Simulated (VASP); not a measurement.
Computed with revPBE GGA, VASP's PBE PAW potentials (set 64) (plane waves; VASP 6.6.1).

Input for VASP

INCAR:
```
SYSTEM = Cl2
PREC = Accurate
ENCUT = 300
EDIFF = 1E-6
NELM = 100
ALGO = Normal
LREAL = .FALSE.
LASPH = .TRUE.
ISMEAR = 0
SIGMA = 0.01
GGA = RE
LWAVE = .FALSE.
LCHARG = .FALSE.
ISIF = 2
```

KPOINTS:
```
Automatic mesh
0
Gamma
5 5 2
0 0 0
```

### POSCAR
```
Cl2
1
    3.2642050000    -2.0574700000     0.0000000000
    3.2642050000     2.0574700000     0.0000000000
    0.0000000000     0.0000000000     8.4024000000
Cl
4
Direct
  0.8584250000   0.1265140000   0.6119860000
  0.1236520000   0.8866830000   0.4071000000
  0.6277160000   0.3790570000   0.0933340000
  0.3902070000   0.6077460000   0.8875800000
```

POTCAR, in this order: Cl (PBE.64 set). Program: vasp_std.

The resulting files:

**OSZICAR**
```
       N       E                     dE             d eps       ncg     rms          rms(c)
DAV:   1     0.170133391443E+03    0.17013E+03   -0.95845E+03   936   0.858E+02
DAV:   2     0.371108764310E+01   -0.16642E+03   -0.16388E+03  1370   0.215E+02
DAV:   3    -0.673874545233E+01   -0.10450E+02   -0.10428E+02  1116   0.667E+01
DAV:   4    -0.686173970933E+01   -0.12299E+00   -0.12294E+00  1192   0.836E+00
DAV:   5    -0.686352465236E+01   -0.17849E-02   -0.17847E-02  1130   0.969E-01    0.167E+01
DAV:   6    -0.653751238296E+01    0.32601E+00   -0.24274E-01  1020   0.337E+00    0.110E+01
DAV:   7    -0.644641133855E+01    0.91101E-01   -0.54514E-01  1002   0.489E+00    0.857E-01
DAV:   8    -0.643445706167E+01    0.11954E-01   -0.64080E-02   990   0.183E+00    0.436E-01
DAV:   9    -0.643467558813E+01   -0.21853E-03   -0.19466E-03  1220   0.306E-01    0.103E-01
DAV:  10    -0.643487729166E+01   -0.20170E-03   -0.22598E-04  1198   0.112E-01    0.341E-02
DAV:  11    -0.643490377460E+01   -0.26483E-04   -0.36207E-05  1068   0.459E-02    0.127E-02
DAV:  12    -0.643491239517E+01   -0.86206E-05   -0.11868E-05  1200   0.254E-02    0.748E-03
DAV:  13    -0.643491400609E+01   -0.16109E-05   -0.14463E-06   594   0.924E-03    0.318E-03
DAV:  14    -0.643491439007E+01   -0.38398E-06   -0.48439E-07   558   0.510E-03
   1 F= -.64349144E+01 E0= -.64349144E+01  d E =-.259020E-13
```

File OUTCAR:
```
------------------------ aborting loop because EDIFF is reached ----------------------------------------
  FORCE on cell =-STRESS in cart. coord.  units (eV):
  Direction    XX          YY          ZZ          XY          YZ          ZX
  --------------------------------------------------------------------------------------
  Total        1.3441608      1.7098711      2.0315035      0.0058906     -0.5181643      0.0259557
  in kB       19.0817198     24.2733470     28.8392435      0.0836235     -7.3558655      0.3684674
  external PRESSURE =      24.0647701 kB  Pullay stress =       0.0000000 kB
  volume of cell :      112.86
      direct lattice vectors                 reciprocal lattice vectors
     3.264205000 -2.057470000  0.000000000     0.153176654 -0.243016909  0.000000000
     3.264205000  2.057470000  0.000000000     0.153176654  0.243016909  0.000000000
     0.000000000  0.000000000  8.402400000     0.000000000  0.000000000  0.119013615
 POSITION                                       TOTAL-FORCE (eV/Angst)
 -----------------------------------------------------------------------------------
      3.21504     -1.50588      5.14215         0.041776     -0.087094     -0.015429
      3.29794      1.56991      3.42062        -0.032709      0.074650     -0.124019
      3.28631     -0.51161      0.78423         0.002678     -0.265370      0.569372
      3.25752      0.44758      7.45780        -0.011745      0.277814     -0.429924
 -----------------------------------------------------------------------------------
    total drift:                               -0.000442     -0.000297      0.000053
  FREE ENERGIE OF THE ION-ELECTRON SYSTEM (eV)
  ---------------------------------------------------
  free  energy   TOTEN  =        -6.4349143901 eV

  energy  without entropy=       -6.4349143901  energy(sigma->0) =       -6.43491439
```
(Selected blocks of OUTCAR.)

At this cut-off the stress carries a Pulay error, which pulls relaxed volumes low.

The structure comes from a computed database's Cl2 entry; how it stands against other phases isn't given here. The cell was not relaxed at this level, atoms are displaced from their ideal sites.
